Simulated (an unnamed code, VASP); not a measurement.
# In3GaP4: VASP beside the unnamed code, part 2 of 2

One calculation is typed for both programs; each brings its own data sets. How far apart do they land? The cell is generated by rule, not measured, and may not be a known phase. The cell is taken from a series of runs on this material, whose earlier steps may have relaxed, scaled, displaced or heated it; both programs get it as it stands.

VASP 6.6.1 and the unnamed code.

So far. Step 2 (VASP: single point, LDA, spin-orbit coupling): The run ends at a pressure of -0.19 GPa, with forces up to 0.0045 eV/Å.

The structure was built from a prototype and need not be the compound's stable phase.

**3. The unnamed code: single point, LDA, spin-orbit coupling**

Level of this step: the unnamed code beside VASP: Kohn-Sham DFT, plane waves, LDA, spin-orbit coupling (unnamed code).

The unnamed code runs on its PAW fully relativistic soft_1 files.

The same cell, functional (in two slightly different forms), mesh and smearing now go to the unnamed code, which takes its cutoff from its data sets.

File input.yaml:

```yaml
crystal:
  lattice:
    - [0.0, 5.721329032, -5.721329032]
    - [5.728351558, 5.7170704609, -0.0042585711]
    - [5.728351558, 0.0042585711, -5.7170704609]
  atoms:
    - { symbol: In, position: [0.0008364401, 7.88403e-05, 7.88403e-05] }
    - { symbol: In, position: [0.0009457035, 0.4990542965, -0.0009457035] }
    - { symbol: Ga, position: [0.5000326115, 0.4999673885, -3.26115e-05] }
    - { symbol: In, position: [0.4990058793, 7.88403e-05, 7.88403e-05] }
    - { symbol: In, position: [0.0008364401, 0.5000788403, 0.5000788403] }
    - { symbol: In, position: [0.0009457035, -0.0009457035, 0.4990542965] }
    - { symbol: Ga, position: [0.5000326115, -3.26115e-05, 0.4999673885] }
    - { symbol: In, position: [0.4990058793, 0.5000788403, 0.5000788403] }
    - { symbol: P, position: [0.8585354847, 0.3804661351, 0.8804661351] }
    - { symbol: P, position: [0.8750773538, 0.8749226462, 0.8749226462] }
    - { symbol: P, position: [0.3850342821, 0.8649657179, 0.8649657179] }
    - { symbol: P, position: [0.3805322451, 0.3804661351, 0.8804661351] }
    - { symbol: P, position: [0.8585354847, 0.8804661351, 0.3804661351] }
    - { symbol: P, position: [0.8750773538, 0.3749226462, 0.3749226462] }
    - { symbol: P, position: [0.3850342821, 0.3649657179, 0.3649657179] }
    - { symbol: P, position: [0.3805322451, 0.8804661351, 0.3804661351] }
kpoints:
  mp_grid: { grid: [4, 4, 4] }
  band_path:
    path:
      - [0.0, 0.0, 0.0]
      - [0.5, 0.0, 0.0]
      - [0.0, 0.5, 0.0]
      - [0.0, 0.0, 0.5]
      - [0.5, 0.5, 0.5]
    npoints: 1
hamiltonian:
  xc: lda
  pseudopotentials: { kind: paw_fr, paw: { folder: soft_1 }, xc_functional: pbe }
scf:
  occupations: { method: fermi_dirac, width: 0.02 }
  n_extra_bands: 18
magnetization:
  noncollinear: true
  spin_orbit: true
output:
  eigenvalues: true
```

Launch:

```sh
$ dft run input.yaml --threads 4 --pin off --max-ram 17510MiB --backend cpu --events-out ev --progress --plain --runs-dir out
```

Numbers of over 12 decimals in the logs are rounded to 6 here.

Output:

```text
scf.n_extra_bands = 18 over 144 filled bands (N_el = 144.0): the run solves 162 bands
Engine: dft, aarch64-unknown-linux-gnu
Pseudopotentials: kind: paw_fr
Pseudopotential: In, paw, valence charge 13, recommended cutoff 420 eV (normal), soft_1/In.paw
Pseudopotential: Ga, paw, valence charge 13, recommended cutoff 420 eV (normal), soft_1/Ga.paw
Pseudopotential: P, paw, valence charge 5, recommended cutoff 420 eV (normal), soft_1/P.paw
Functional definition: SPW92
  exchange = slater_x
  correlation = pw_c
non-collinear run that drives no moment, with spin-orbit: no starting moment large enough to seed its density (crystal.atoms[].spin), no starting occupations that ask for one, no magnetisation constraint and no magnetic field, so the semilocal B_xc is pinned to zero
Crystal: 16 atoms, lattice volume = 374.461 Å³
Basis set: ecut = 420 eV, 7391 PW (Γ)
Bands: 162, of which v1, the nominal top of the filled ones, is band 144 counted from 1 (143 counted from 0)
Symmetry: 8 space group operations + 8 with time reversal
Magnetic group: BNS 38.188 (UNI 286), of the structure as read, at distance tolerance 7.2e-5 Å
k-points: 18 of 64 (time reversal used)
Projection manifold: j_resolved (fully-relativistic pseudo-atomic orbitals)
Non-local potential: In, projectors of the file, resolved by j, l = 0: 2, l = 1: 4, l = 2: 4, l = 3: 2
Non-local potential: Ga, projectors of the file, resolved by j, l = 0: 2, l = 1: 4, l = 2: 6, l = 3: 2
Non-local potential: P, projectors of the file, resolved by j, l = 0: 2, l = 1: 4, l = 2: 2
PAW form: soft (Blöchl's): semilocal exchange-correlation on the pseudo side does not see the compensation charge
PAW frozen core: In, regenerated for the run's functional, and the local potential with it (the file was generated under x = pbe(κ = 0.804, μ = 0.219515), c = pbe(β = 0.066725))
PAW frozen core: Ga, regenerated for the run's functional, and the local potential with it (the file was generated under x = pbe(κ = 0.804, μ = 0.219515), c = pbe(β = 0.066725))
PAW frozen core: P, regenerated for the run's functional, and the local potential with it (the file was generated under x = pbe(κ = 0.804, μ = 0.219515), c = pbe(β = 0.066725))
PAW one-centre angular grid: In, 590 points (default); XC on 64 Gauss nodes
PAW one-centre angular grid: Ga, 590 points (default); XC on 64 Gauss nodes
PAW one-centre angular grid: P, 110 points (default); XC on 64 Gauss nodes
Initial density: superposition of atomic densities (chi_scale 0.1, normalization cell, long waves kept (reshape's long-wave potential 0.02 eV rms))
Initial wavefunctions: pseudopotential atomic-orbital guess
Functional: x = slater, c = lda
SCF iter   1: F=—  HF=-45981.953556 eV  |F-HF|=—  |Δ(HF+E_count)|=         —  Δρ=3.58e-2  dr2=6.15e0  dr2_m=0.00e0 (ungated)  ethr=3.10e-3  |M|=0.00e0 ∫|m|=0.00e0 μB  |m|>n=0.0e0 m-floor=0.0e0 τ_xc=0.0e0  β_m=0.30  ⟨swp⟩=7.8  Hψ=16212  notcnv=0  defer=3
preconditioner: auto → Resta (q_TF=auto, 2.327 Å⁻¹)  ε∞=4.4  [insulator: Δε(μ)=0.929 eV  Ē_g=12.538 eV  σ=0.020 eV  W_gap=1.00  n_scr=64 (ndim 8)  ℏωp=23.0 eV  f_vac=0.000  D(μ)=0.00/eV (n_scr^D=0)  ε∞_Penn≈4.4]
spin=Noncollinear: Resta preconditioning applied to the charge; magnetization (m_x, m_y, m_z) channels mix plain (no charge-response kernel on spin).
SCF iter   2: F=—  HF=-45980.804308 eV  |F-HF|=—  |Δ(HF+E_count)|=    1.15e0  Δρ=2.54e-2  dr2=2.68e0  dr2_m=0.00e0 (ungated)  ethr=3.10e-3  |M|=0.00e0 ∫|m|=0.00e0 μB  |m|>n=0.0e0 m-floor=0.0e0 τ_xc=0.0e0  β_m=0.57  ⟨swp⟩=2.3  Hψ=4020  notcnv=0  defer=220
SCF iter   3: F=—  HF=-45980.056474 eV  |F-HF|=—  |Δ(HF+E_count)|=   7.48e-1  Δρ=5.45e-3  dr2=1.32e-1  dr2_m=0.00e0 (ungated)  ethr=1.86e-3  |M|=0.00e0 ∫|m|=0.00e0 μB  |m|>n=0.0e0 m-floor=0.0e0 τ_xc=0.0e0  β_m=0.63  ⟨swp⟩=3.0  Hψ=3992  notcnv=0  defer=220
SCF iter   4: F=—  HF=-45980.022425 eV  |F-HF|=—  |Δ(HF+E_count)|=   3.40e-2  Δρ=2.24e-3  dr2=2.05e-2  dr2_m=0.00e0 (ungated)  ethr=9.13e-5  |M|=0.00e0 ∫|m|=0.00e0 μB  |m|>n=0.0e0 m-floor=0.0e0 τ_xc=0.0e0  β_m=0.56  ⟨swp⟩=3.2  Hψ=5631  notcnv=0  defer=218
SCF iter   5: F=—  HF=-45980.013001 eV  |F-HF|=—  |Δ(HF+E_count)|=   9.42e-3  Δρ=9.06e-4  dr2=3.34e-3  dr2_m=0.00e0 (ungated)  ethr=1.42e-5  |M|=0.00e0 ∫|m|=0.00e0 μB  |m|>n=0.0e0 m-floor=0.0e0 τ_xc=0.0e0  β_m=0.78  ⟨swp⟩=2.0  Hψ=5396  notcnv=0  defer=218
SCF iter   6: F=—  HF=-45980.014002 eV  |F-HF|=—  |Δ(HF+E_count)|=   1.00e-3  Δρ=2.67e-4  dr2=1.82e-4  dr2_m=0.00e0 (ungated)  ethr=2.32e-6  |M|=0.00e0 ∫|m|=0.00e0 μB  |m|>n=0.0e0 m-floor=0.0e0 τ_xc=0.0e0  β_m=0.82  ⟨swp⟩=2.3  Hψ=5252  notcnv=0  defer=218
SCF iter   7: F=—  HF=-45980.014008 eV  |F-HF|=—  |Δ(HF+E_count)|=   5.60e-6  Δρ=3.71e-5  dr2=5.46e-6  dr2_m=0.00e0 (ungated)  ethr=1.26e-7  |M|=0.00e0 ∫|m|=0.00e0 μB  |m|>n=0.0e0 m-floor=0.0e0 τ_xc=0.0e0  β_m=0.86  ⟨swp⟩=2.0  Hψ=5288  notcnv=0  defer=218
[...]
SCF iter  10: F=-45980.013959 eV  HF=-45980.013959 eV  |F-HF|=3.28e-9  |Δ(HF+E_count)|=   8.84e-9  Δρ=1.17e-6  dr2=5.97e-9  dr2_m=0.00e0 (ungated)  ethr=6.94e-11  |M|=0.00e0 ∫|m|=0.00e0 μB  |m|>n=0.0e0 m-floor=0.0e0 τ_xc=0.0e0  ⟨swp⟩=2.9  Hψ=5676  notcnv=0
SCF 1 converged in 10 iterations: F = -45980.013959 eV  dr2 = 5.97e-9
  greatest PAW one-centre occupation: 0.994 electrons in one spin orbital (limit 2), on the Ga atom at site 6 (counted from 0), in its partial waves of l = 2
NSCF: frozen V_eff on 5 k-points
SCF converged after 10 iterations
Magnetization: |M| = 0.0000 μB,  M = (+0.0000, +0.0000, +0.0000) μB
Absolute magnetization: 0.0000 μB (∫|m|)
  site 0: m = (+0.0000, +0.0000, +0.0000) μB, |m| = 0.0000 μB  (R = 1.03 Å)
  site 1: m = (+0.0000, +0.0000, +0.0000) μB, |m| = 0.0000 μB  (R = 1.02 Å)
  site 2: m = (+0.0000, +0.0000, +0.0000) μB, |m| = 0.0000 μB  (R = 0.98 Å)
  site 3: m = (+0.0000, +0.0000, +0.0000) μB, |m| = 0.0000 μB  (R = 1.03 Å)
  site 4: m = (+0.0000, +0.0000, +0.0000) μB, |m| = 0.0000 μB  (R = 1.03 Å)
  site 5: m = (+0.0000, +0.0000, +0.0000) μB, |m| = 0.0000 μB  (R = 1.02 Å)
  site 6: m = (+0.0000, +0.0000, +0.0000) μB, |m| = 0.0000 μB  (R = 0.98 Å)
  site 7: m = (+0.0000, +0.0000, +0.0000) μB, |m| = 0.0000 μB  (R = 1.03 Å)
  site 8: m = (+0.0000, +0.0000, +0.0000) μB, |m| = 0.0000 μB  (R = 0.98 Å)
  site 9: m = (+0.0000, +0.0000, +0.0000) μB, |m| = 0.0000 μB  (R = 1.02 Å)
  site 10: m = (+0.0000, +0.0000, +0.0000) μB, |m| = 0.0000 μB  (R = 0.99 Å)
  site 11: m = (+0.0000, +0.0000, +0.0000) μB, |m| = 0.0000 μB  (R = 0.98 Å)
  site 12: m = (+0.0000, +0.0000, +0.0000) μB, |m| = 0.0000 μB  (R = 0.98 Å)
  site 13: m = (+0.0000, +0.0000, +0.0000) μB, |m| = 0.0000 μB  (R = 1.02 Å)
  site 14: m = (+0.0000, +0.0000, +0.0000) μB, |m| = 0.0000 μB  (R = 0.99 Å)
  site 15: m = (+0.0000, +0.0000, +0.0000) μB, |m| = 0.0000 μB  (R = 0.98 Å)
Free energy (F): -45980.013959 eV
Harris-Foulkes:  -45980.013959 eV  (|F-HF|=3.28e-9)
Internal energy: -45980.013959 eV  (E = F + TS)
E sigma→0 (E₀):  -45980.013959 eV
Entropy (-TS):   -0.000000 eV (-0.000 meV/atom)
Fermi energy:    7.419256 eV
--- Per-component energies (eV) ---
  E_band       = -433.872207
  E_kinetic    = 2099.236109
  E_local      = -11312.056920  (includes V_loc(G=0)·N_el)
  E_nonlocal   = 2070.533147
  E_hartree    = 5211.109954
  E_xc         = -1556.336803
  E_vxc        = -1147.334061  (∫ρ·V_xc dr)
  E_paw        = -32499.062763  (= ΣΔE_a)
  E_vpaw       = -2566.467221  (= ΣTr[D̂ρ^β])
  E_aug_tail   = 0.000056  (compensation charges beyond the density's cutoff)
  E_ewald      = -9999.587987
  E_core_change = 6.151248  (= ΣΔE_core)
  E_smearing   = -0.000000  (= −TS)
  E_closure    = 0.000000  (closes the sum)
  Σ components = -45980.013959   (vs F -45980.013959, Δ=0.00e0)
--- Band table (eV; the first three rows and the last of 18) ---
  k-point 0: bands = [... 140 lower, 7.1007, 7.1007, 7.1533, 7.1533, 7.6838, 7.6838, 8.2875, 8.2875, ... 14 higher]
  k-point 1: bands = [... 140 lower, 6.8456, 6.8457, 6.9246, 6.9344, 8.4454, 8.4459, 8.6210, 8.6240, ... 14 higher]
  k-point 2: bands = [... 140 lower, 6.5329, 6.5329, 6.5459, 6.5459, 8.6955, 8.6955, 8.6959, 8.6959, ... 14 higher]
  k-point 17: bands = [... 140 lower, 5.9930, 5.9930, 6.0731, 6.0731, 9.9847, 9.9847, 10.0045, 10.0045, ... 14 higher]
```

Wall time 3.8 min (4 threads of Arm Neoverse V1, shared host); peak memory 5 GiB.

In the SCF lines HF is the Harris–Foulkes energy and dr2 the Hartree energy of the density residual, in eV; the loop may stop once dr2 is under the threshold and the program's other checks hold. Hψ counts applications of the Hamiltonian.

**4. Differences**

Known differences besides the potentials themselves: spin-orbit coupling enters by fully relativistic files in the unnamed code and inside the spheres in VASP; the cutoff is 420 eV in the unnamed code and 400 eV in VASP; VASP's log shows a relativistic correction to its local exchange, the unnamed code's none. Total energies have different zeros and are not compared.

Compared:

```
              quantity  unnamed  VASP  difference
gap on the k mesh (eV)   0.531  0.551      -0.021
```

A gap on the mesh is an upper bound, since the band edges may lie between its points. VASP's last cycles still show a density residual of 1e-02, so its state may not be settled.

**5. Summary of results**

| Quantity | Value |
| --- | --- |
| difference in gap on the k mesh (single point, LDA, spin-orbit coupling) | -0.021 eV |

What this shows: The difference in gap on the k mesh is -0.021 eV (single point, LDA, spin-orbit coupling), within the 0.08 eV picked in this series as the mark of a large difference. How closely two codes agree says nothing of how well the functional describes the real material.

[Lines on the potential files, build, host, timing and source positions are cut from VASP's logs without a mark.]

[Logs are printed without paths, hosts, clocks, repeated set-up lines and the standing remarks that a program may print on its own settings, such as how far it seeks lower states.]

[Hosts, paths, dates, database ids (printed as entryN), source tags and the programs' standing remarks are cut or masked in the printed files.]

[VASP runs that did not converge can be left out without a line of their own.]
